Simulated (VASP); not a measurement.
# InGaO (P-3m1) in VASP: a series of runs

One crystal, InGaO, is run at these levels: PBE; tasks: single point, relaxation of cell and atoms.

Everything below comes from runs of VASP 6.6.1. Logs are shortened: lines on timing, memory, paths and dates and some standing lists are left out, and cuts for length are marked.

### Step 1. Starting point

Symmetry: P-3m1, No. 164, trigonal system. The conventional cell has a = 3.158 Å, b = 3.158 Å, c = 14.116 Å, α = 90.00°, β = 90.00°, γ = 120.00°. In (site symmetry 3m) has 9 In at 3.16 to 3.40 Å as nearest neighbours. Around Ga (site symmetry 3m) lie 3 O at 1.96 Å. O (site symmetry 3m) has 3 Ga at 1.96 Å as nearest neighbours.

The cell was built by a generator and needn't be a form met in nature.

### Step 2. Single point, PBE

The input, INCAR:

```
ALGO = Fast
EDIFF = 1E-5
ENCUT = 520
GGA = PE
ISIF = 2
ISMEAR = 0
KPAR = 4
LASPH = T
LCHARG = F
LREAL = Auto
LWAVE = F
NELM = 80
PREC = Normal
SIGMA = 0.15
```

The input, KPOINTS:

```
k-points
0
Gamma
  4 4 2
```

The input, POSCAR:

```
InGaO
1.0
    3.1583980000      0.0000000000      0.0000000000
   -3.1583980000      5.4705060000      0.0000000000
    0.0000000000      0.0000000000     14.1159400000
In Ga O
4 4 4
Direct
    0.3333330000      0.3333335000      0.6017850000
    0.3333330000      0.8333335000      0.6017850000
    0.6666670000      0.1666665000      0.3982150000
    0.6666670000      0.6666665000      0.3982150000
    0.0000000000      0.0000000000      0.0892050000
    0.0000000000      0.5000000000      0.0892050000
    0.0000000000      0.0000000000      0.9107950000
    0.0000000000      0.5000000000      0.9107950000
    0.3333330000      0.3333335000      0.1405300000
    0.3333330000      0.8333335000      0.1405300000
    0.6666670000      0.1666665000      0.8594700000
    0.6666670000      0.6666665000      0.8594700000
```

Potentials or basis: VASP PAW PBE potentials, release 64 (In_d, Ga_d, O).

On the command line:

```
> cat potpaw_PBE.64/In_d/POTCAR potpaw_PBE.64/Ga_d/POTCAR potpaw_PBE.64/O/POTCAR > POTCAR
> mpirun -np 4 vasp_std > vasp.out
```

OUTCAR:

```text
EDIFF = 1E-5
   ENCUT = 520
   GGA = PE
   ISIF = 2
   ISMEAR = 0
   LASPH = T
   LREAL = Auto
   NELM = 80
   PREC = Normal

 ion  position               nearest neighbor table
   1  0.333  0.333  0.602-   2 3.16   2 3.16   2 3.16   2 3.16   3 3.40   4 3.40   3 3.40
   2  0.333  0.833  0.602-   1 3.16   1 3.16   1 3.16   1 3.16   4 3.40   3 3.40   4 3.40
   3  0.667  0.167  0.398-   4 3.16   4 3.16   4 3.16   4 3.16   1 3.40   2 3.40   1 3.40
   4  0.667  0.667  0.398-   3 3.16   3 3.16   3 3.16   3 3.16   2 3.40   1 3.40   2 3.40
   5  0.000  0.000  0.089-  10 1.96  10 1.96   9 1.96   7 2.52
   6  0.000  0.500  0.089-   9 1.96   9 1.96  10 1.96   8 2.52
   7  0.000  0.000  0.911-  11 1.96  11 1.96  12 1.96   5 2.52
   8  0.000  0.500  0.911-  12 1.96  12 1.96  11 1.96   6 2.52
   9  0.333  0.333  0.141-   6 1.96   6 1.96   5 1.96
  10  0.333  0.833  0.141-   5 1.96   5 1.96   6 1.96
  11  0.667  0.167  0.859-   7 1.96   7 1.96   8 1.96
  12  0.667  0.667  0.859-   8 1.96   8 1.96   7 1.96

  LATTYP: Found a simple orthorhombic cell.
 ALAT       =     3.1583980000
 B/A-ratio  =     1.7320508688
 C/A-ratio  =     4.4693354036

  Lattice vectors:

 A1 = (   3.1583980000,   0.0000000000,   0.0000000000)
 A2 = (   0.0000000000,   5.4705060000,   0.0000000000)
 A3 = (   0.0000000000,   0.0000000000,  14.1159400000)

Analysis of symmetry for initial positions (statically):
=====================================================================
 Subroutine PRICEL returns following result:

  LATTYP: Found a hexagonal cell.
 ALAT       =     3.1583980000
 C/A-ratio  =     4.4693354036

  Lattice vectors:

 A1 = (   3.1583980000,   0.0000000000,   0.0000000000)
 A2 = (  -1.5791990000,   2.7352530000,   0.0000000000)
 A3 = (   0.0000000000,   0.0000000000,  14.1159400000)

   2 primitive cells build up your supercell.

 Routine SETGRP: Setting up the symmetry group for a
 simple orthorhombic supercell.

 Subroutine GETGRP returns: Found  4 space group operations
 (whereof  4 operations were pure point group operations)
 out of a pool of  8 trial point group operations.

The static configuration has the point symmetry C_2h.

Analysis of symmetry for dynamics (positions and initial velocities):
=====================================================================
 Subroutine PRICEL returns following result:

  LATTYP: Found a hexagonal cell.
 ALAT       =     3.1583980000
 C/A-ratio  =     4.4693354036

  Lattice vectors:

 A1 = (   3.1583980000,   0.0000000000,   0.0000000000)
 A2 = (  -1.5791990000,   2.7352530000,   0.0000000000)
 A3 = (   0.0000000000,   0.0000000000,  14.1159400000)

   2 primitive cells build up your supercell.

 Routine SETGRP: Setting up the symmetry group for a
 simple orthorhombic supercell.

 Subroutine GETGRP returns: Found  4 space group operations
 (whereof  4 operations were pure point group operations)
 out of a pool of  8 trial point group operations.

The dynamic configuration has the point symmetry C_2h.

 Subroutine INISYM returns: Found  4 space group operations
 (whereof  4 operations are pure point group operations),
 and found     2 'primitive' translations

----------------------------------------------------------------------------------------

                                     Primitive cell

  volume of cell :     121.9479

  direct lattice vectors                    reciprocal lattice vectors
     3.158398000  0.000000000  0.000000000     0.316616209  0.182798447  0.000000000
    -1.579199000  2.735253000  0.000000000     0.000000000  0.365596894  0.000000000
     0.000000000  0.000000000 14.115940000     0.000000000  0.000000000  0.070841899

  length of vectors
     3.158398000  3.158398084 14.115940000     0.365596903  0.365596894  0.070841899

  position of ions in fractional coordinates (direct lattice)
     0.333333000  0.666667000  0.601785000
     0.666667000  0.333333000  0.398215000
     0.000000000  0.000000000  0.089205000
     0.000000000  0.000000000  0.910795000
     0.333333000  0.666667000  0.140530000
     0.666667000  0.333333000  0.859470000

  ion indices of the primitive-cell ions
   primitive index   ion index
                 1           1
                 2           3
                 3           6
                 4           8
                 5           9
                 6          11

----------------------------------------------------------------------------------------

 KPOINTS: k-points

Automatic generation of k-mesh.
 Grid dimensions read from file:
 generate k-points for:    4    4    2

 Generating k-lattice:

  Cartesian coordinates                     Fractional coordinates (reciprocal lattice)
     0.079154052  0.045699612  0.000000000     0.250000000  0.000000000  0.000000000
     0.000000000  0.045699612  0.000000000     0.000000000  0.250000000  0.000000000
     0.000000000  0.000000000  0.035420950     0.000000000  0.000000000  0.500000000

  Length of vectors
[... 56 lines left out ...]
   IALGO  =     68    algorithm
   IMIX   =      4    mixing-type and parameters
     AMIX     =   0.40;   BMIX     =  1.00
     AMIX_MAG =   1.60;   BMIX_MAG =  1.00
  volume/ion in A,a.u.               =      20.32       137.16
  Fermi-wavevector in a.u.,A,eV,Ry     =   1.320515  2.495412 23.725304  1.743761
  Thomas-Fermi vector in A             =   2.450336
   LORBIT       =      0    0 simple, 1 ext, 2 COOP (PROOUT), +10 PAW based schemes
   GGA     = PE    functional components
   LHFCALC =     F    Hartree Fock is set to
   AEXX    =    0.0000 exact exchange contribution
   IVDW    =     0    specifies the selected vdW correction
   LEPSILON=     F    determine dielectric tensor
   LRPA    =     F    only Hartree local field effects (RPA)
 non-spin polarized calculation
 RMM-DIIS sequential band-by-band and
 Gauss-broadening in eV      SIGMA  =   0.15
  energy-cutoff  :      520.00
  volume of cell :      243.90
 maximum number of plane-waves:      6608
   NGX = 11   NGY = 23   NGZ = 53

 number of electron     127.9999988 magnetization

 Free energy of the ion-electron system (eV)
  ---------------------------------------------------
  ext. energy  EPLUGINS =         0.00000000
  ---------------------------------------------------
  free energy    TOTEN  =       -52.48857145 eV

  energy without entropy =      -52.43029005  energy(sigma->0) =      -52.45943075

 E-fermi :   5.1233     XC(G=0):  -9.5912

 val. band max:        4.6676181331   @ k =  -0.2500   0.2500   0.5000
 cond. band min:       5.1295903199   @ k =   0.5000   0.2500   0.5000
 fundamental gap:      0.4619721868
 Fermi energy:         5.1233175457

 k-point     1 :       0.0000    0.0000    0.0000
  band No.  band energies     occupation
      1     -15.1870      2.00000
      2     -15.1264      2.00000
      3     -14.6598      2.00000
      4     -14.6565      2.00000
      5     -10.4051      2.00000
      6     -10.4050      2.00000
[... 68 lines left out ...]
     75      12.0603      0.00000
     76      12.3320      0.00000

 k-point     2 :       0.2500    0.0000    0.0000
  band No.  band energies     occupation
      1     -14.9211      2.00000
      2     -14.8868      2.00000
      3     -14.6656      2.00000
      4     -14.6579      2.00000
      5     -10.3870      2.00000
      6     -10.3519      2.00000
[... 68 lines left out ...]
     75       9.0356      0.00000
     76       9.9420      0.00000

 k-point     3 :       0.5000    0.0000    0.0000
  band No.  band energies     occupation
      1     -14.6599      2.00000
      2     -14.6599      2.00000
      3     -14.6565      2.00000
      4     -14.6565      2.00000
      5     -10.3470      2.00000
      6     -10.3470      2.00000
[... 1174 lines left out ...]
     75      10.3761      0.00000
     76      11.3409      0.00000

 k-point    18 :       0.5000    0.5000    0.5000
  band No.  band energies     occupation
      1     -14.6656      2.00000
      2     -14.6656      2.00000
      3     -14.6579      2.00000
      4     -14.6579      2.00000
      5     -10.3519      2.00000
      6     -10.3519      2.00000
[... 68 lines left out ...]
     75       8.5730      0.00000
     76       8.8355      0.00000

------------------------ aborting loop because EDIFF is reached ----------------------------------------

  FORCE on cell =-STRESS in cart. coord.  units (eV):
  Direction    XX          YY          ZZ          XY          YZ          ZX
  --------------------------------------------------------------------------------------
  -------------------------------------------------------------------------------------
  Total       -3.5371087      1.4220337      2.7807079      0.0000000     -0.0075823      0.0000000
  in kB      -23.2356505      9.3414932     18.2667712      0.0000000     -0.0498087      0.0000000
  external PRESSURE =       1.4575380 kB  Pullay stress =       0.0000000 kB

 VOLUME and BASIS-vectors are now :
 -----------------------------------------------------------------------------
  energy-cutoff  :      520.00
  volume of cell :      243.90
      direct lattice vectors                 reciprocal lattice vectors
     3.158398000  0.000000000  0.000000000     0.316616209  0.182798447  0.000000000
    -3.158398000  5.470506000  0.000000000     0.000000000  0.182798447  0.000000000
     0.000000000  0.000000000 14.115940000     0.000000000  0.000000000  0.070841899

 POSITION                                       TOTAL-FORCE (eV/Angst)
 -----------------------------------------------------------------------------------
     -0.00000      1.82350      8.49476        -0.000000     -0.006442      0.408117
     -1.57920      4.55876      8.49476        -0.000000     -0.006442      0.408117
      1.57920      0.91175      5.62118         0.000000      0.006442     -0.408117
      0.00000      3.64700      5.62118         0.000000      0.006442     -0.408117
      0.00000      0.00000      1.25921        -0.000000      0.002668      0.026333
     -1.57920      2.73525      1.25921        -0.000000      0.002668      0.026333
      0.00000      0.00000     12.85673         0.000000     -0.002668     -0.026333
     -1.57920      2.73525     12.85673         0.000000     -0.002668     -0.026333
     -0.00000      1.82350      1.98371        -0.000000     -0.002869      0.001971
     -1.57920      4.55876      1.98371         0.000000     -0.002869      0.001971
      1.57920      0.91175     12.13223         0.000000      0.002869     -0.001971
      0.00000      3.64700     12.13223        -0.000000      0.002869     -0.001971
 -----------------------------------------------------------------------------------
    total drift:                                0.000000      0.000000      0.000000

  FREE ENERGIE OF THE ION-ELECTRON SYSTEM (eV)
  ---------------------------------------------------
  free  energy   TOTEN  =       -52.4885714458 eV

  energy  without entropy=      -52.4302900549  energy(sigma->0) =      -52.45943075
```

Run time: 1.9 min. Hardware: 4 MPI ranks of Intel Xeon Platinum 8259CL at 2.50GHz (Skylake/Cascade Lake), shared host; peak memory 0.35 GiB.

What came out:

- Free energy: -52.4886 eV
- Pressure: 0.1 GPa
- Largest force: 0.408 eV/Å
- Band gap on the k mesh: none (metal or under the smearing width)

Forces on the atoms (eV/Å):
```
In   0.000 -0.006  0.408
In   0.000 -0.006  0.408
In   0.000  0.006 -0.408
In   0.000  0.006 -0.408
Ga   0.000  0.003  0.026
Ga   0.000  0.003  0.026
Ga   0.000 -0.003 -0.026
Ga   0.000 -0.003 -0.026
O    0.000 -0.003  0.002
O    0.000 -0.003  0.002
O    0.000  0.003 -0.002
O    0.000  0.003 -0.002
```

Stress tensor (GPa, compression positive):
```
-2.32  0.00  0.00
 0.00  0.93  0.00
 0.00  0.00  1.83
```

Levels at points of the mesh, in eV from the Fermi level:
| k point | band 60 | band 61 | band 62 | band 63 | band 64 | band 65 | band 66 | band 67 | band 68 | band 69 |
| --- | --- | --- | --- | --- | --- | --- | --- | --- | --- | --- |
| (0.00, 0.00, 0.00) | -3.51 | -3.02 | -2.21 | -1.76 | -1.71 | -1.62 | -0.80 | 0.99 | 2.29 | 2.33 |
| (0.50, 0.00, 0.00) | -3.52 | -2.21 | -2.21 | -1.71 | -1.71 | -1.63 | -1.63 | 0.99 | 0.99 | 2.37 |
| (0.00, 0.50, 0.00) | -4.39 | -2.09 | -2.09 | -0.75 | -0.75 | 1.38 | 1.38 | 3.13 | 3.13 | 3.28 |
| (0.50, 0.50, 0.00) | -3.11 | -1.95 | -1.95 | 0.08 | 0.08 | 0.76 | 0.76 | 1.55 | 1.55 | 2.35 |
| (0.00, 0.00, 0.50) | -3.52 | -2.58 | -2.38 | -2.15 | -1.78 | -1.61 | -0.46 | 1.00 | 1.68 | 2.40 |
| (0.50, 0.00, 0.50) | -3.52 | -2.15 | -2.15 | -1.78 | -1.78 | -1.61 | -1.61 | 1.00 | 1.00 | 2.40 |
| (0.00, 0.50, 0.50) | -4.39 | -2.01 | -2.01 | -0.85 | -0.85 | 1.56 | 1.56 | 2.70 | 2.70 | 3.22 |
| (0.50, 0.50, 0.50) | -3.12 | -1.95 | -1.95 | 0.08 | 0.08 | 0.77 | 0.77 | 1.54 | 1.54 | 2.39 |

Caveat: the k mesh is coarse (spacing up to 0.57 Å⁻¹), so the values aren't converged.

### Step 3. Relaxation of cell and atoms, PBE

This run uses another cell than the first one, of 20.54 Å³/atom, 1.011 times its volume.

The input, INCAR:

```
SYSTEM = InGaO
PREC     = Normal         ! precision mode
ENCUT    = 520            ! plane-wave cutoff, eV
EDIFF    = 1E-5           ! SCF threshold, eV
ISMEAR   = 0              ! smearing method
SIGMA    = 0.15           ! smearing width, eV
LREAL    = Auto         
LASPH    = .True.         ! aspherical terms in the spheres
NELM     = 80             ! most SCF steps
ALGO     = Fast           ! electronic algorithm
ISIF     = 3              ! what is computed and relaxed
LWAVE    = .False.        ! write WAVECAR
LCHARG   = .False.        ! write CHGCAR
GGA      = PE             ! functional
IBRION   = 2              ! ionic algorithm
NSW      = 110            ! ionic steps
EDIFFG   = -0.03          ! ionic threshold
ISYM     = 0            
KPAR     = 4
```

The input, KPOINTS:

```
regular mesh
0
Gamma
  4 4 2
  0 0 0
```

The input, POSCAR:

```
InGaO
1.0
    3.2017402700     -0.0260183300      0.0249661000
   -3.2468053500      5.3870990800      0.0135532800
    0.1115818700      0.0993943300     14.3624116600
In Ga O
4 4 4
Direct
    0.3266565500      0.3178929900      0.6001884600
    0.3227959000      0.8268076600      0.5997348600
    0.6618794200      0.1675731100      0.4061119700
    0.7052565400      0.6598963200      0.4041718900
    0.0169242600      0.9859448600      0.0864819000
    0.0041536600      0.4997224800      0.0859835600
    0.9765175200      0.9919495800      0.9038529200
    0.0002106900      0.5116674700      0.9146154000
    0.3103677600      0.3314876400      0.1414613300
    0.3218463300      0.8246216300      0.1366042800
    0.6611795500      0.1672906300      0.8620814600
    0.6896968300      0.6631671200      0.8619153500
```

Potentials or basis: VASP PAW PBE potentials, release 64 (In_d, Ga_d, O).

On the command line:

```
> cat potpaw_PBE.64/In_d/POTCAR potpaw_PBE.64/Ga_d/POTCAR potpaw_PBE.64/O/POTCAR > POTCAR
> mpirun -np 4 vasp_std > vasp.out
```

It took 16 min on 4 MPI ranks of Intel Xeon Platinum 8259CL at 2.50GHz (Skylake/Cascade Lake), shared host; peak memory 0.39 GiB.

The run converged. Its results:

| Quantity | Value |
| --- | --- |
| Free energy | -52.7167 eV |
| Relaxed volume | 20.87 Å³/atom |
| Relaxed cell | a = 3.087 Å, b = 6.336 Å, c = 14.675 Å, α = 90.12°, β = 89.92°, γ = 119.26° |
| Space group after relaxing (to 0.05 Å) | P1 (No. 1) |
| Energy gained by relaxing | 60.6 meV/atom |
| Ionic steps | 24 |
| Pressure after relaxing | -0.1 GPa |
| Largest force after relaxing | 0.027 eV/Å |
| Band gap on the k mesh | none (metal or under the smearing width) |

Forces on the atoms (eV/Å):
```
In  -0.011  0.002  0.003
In   0.008  0.000  0.013
In   0.019  0.005 -0.017
In  -0.024 -0.001  0.012
Ga  -0.001 -0.001  0.020
Ga   0.009  0.002 -0.001
Ga  -0.014 -0.009  0.006
Ga   0.008  0.009  0.001
O   -0.008 -0.014 -0.006
O    0.003 -0.011  0.008
O    0.014  0.014 -0.014
O   -0.002  0.005 -0.024
```

Stress tensor (GPa, compression positive):
```
-0.06  0.01  0.02
 0.01 -0.13  0.01
 0.02  0.01 -0.19
```

The path:
```tsv
step	energy change (eV)	largest force (eV/Å)	pressure (GPa)	volume (Å³)
1	0.0000	1.5809	1.22	246.48
2	-0.3822	0.5130	-1.14	252.08
3	-0.3859	0.5967	-0.94	252.64
4	-0.5575	0.6813	-0.22	249.75
5	-0.5709	0.8425	0.18	248.90
6	-0.6596	0.3077	0.05	248.72
7	-0.6621	0.3698	0.08	248.69
8	-0.6928	0.2106	-0.36	249.09
9	-0.7048	0.1890	-0.25	249.38
10	-0.7032	0.3761	-0.46	249.95
11	-0.7079	0.2585	0.22	249.59
12	-0.7217	0.1217	-0.21	251.33
13	-0.7217	0.1262	-0.26	251.38
14	-0.7251	0.0872	0.02	250.20
15	-0.7251	0.0831	-0.04	250.25
16	-0.7251	0.0867	0.14	250.22
17	-0.7260	0.1127	-0.31	250.43
18	-0.7263	0.0656	0.04	250.36
19	-0.7262	0.0843	-0.10	250.37
20	-0.7263	0.0684	-0.05	250.37
21	-0.7272	0.0539	0.38	250.15
22	-0.7271	0.0498	0.00	250.17
23	-0.7272	0.0525	0.06	250.16
24	-0.7278	0.0267	-0.13	250.45
```

Final structure:
```
In Ga O
1.0
     3.08741   -0.00426    0.00419
    -3.08969    5.53213   -0.00839
     0.00019   -0.01349   14.67494
In Ga O
4 4 4
Cartesian
  0.0242 1.7753 8.9896
  -1.5683 4.5418 8.9719
  1.5629 0.8984 5.7806
  0.1068 3.6672 5.7505
  -0.0068 5.4903 1.2397
  1.5404 2.7210 1.2486
  0.0101 -0.0086 13.4010
  -1.5359 2.7547 13.4014
  -0.0042 1.7871 1.9839
  -1.5519 4.5539 1.9719
  1.5538 0.9259 12.6650
  0.0092 3.6918 12.6676
```

Levels at points of the mesh, in eV from the Fermi level:
| k point | band 61 | band 62 | band 63 | band 64 | band 65 | band 66 | band 67 | band 68 |
| --- | --- | --- | --- | --- | --- | --- | --- | --- |
| (0.00, 0.00, 0.00) | -2.98 | -2.38 | -2.05 | -1.89 | -1.87 | -0.81 | 1.02 | 1.47 |
| (0.50, 0.00, 0.00) | -2.19 | -2.17 | -1.82 | -1.79 | -1.68 | -1.68 | 0.90 | 0.90 |
| (0.00, 0.50, 0.00) | -2.17 | -2.16 | -0.85 | -0.84 | 1.37 | 1.37 | 2.56 | 2.59 |
| (0.50, 0.50, 0.00) | -1.96 | -1.95 | 0.47 | 0.52 | 1.10 | 1.18 | 1.66 | 1.79 |
| (0.00, 0.00, 0.50) | -2.65 | -2.37 | -2.32 | -2.12 | -1.88 | -0.49 | 1.03 | 1.14 |
| (0.50, 0.00, 0.50) | -2.14 | -2.12 | -1.86 | -1.83 | -1.69 | -1.68 | 0.90 | 0.91 |
| (0.00, 0.50, 0.50) | -2.12 | -2.10 | -0.92 | -0.92 | 1.58 | 1.59 | 2.20 | 2.22 |
| (0.50, 0.50, 0.50) | -1.96 | -1.95 | 0.47 | 0.52 | 1.10 | 1.18 | 1.66 | 1.79 |

Caveat: the k mesh is coarse (spacing up to 0.58 Å⁻¹), so the values aren't converged.
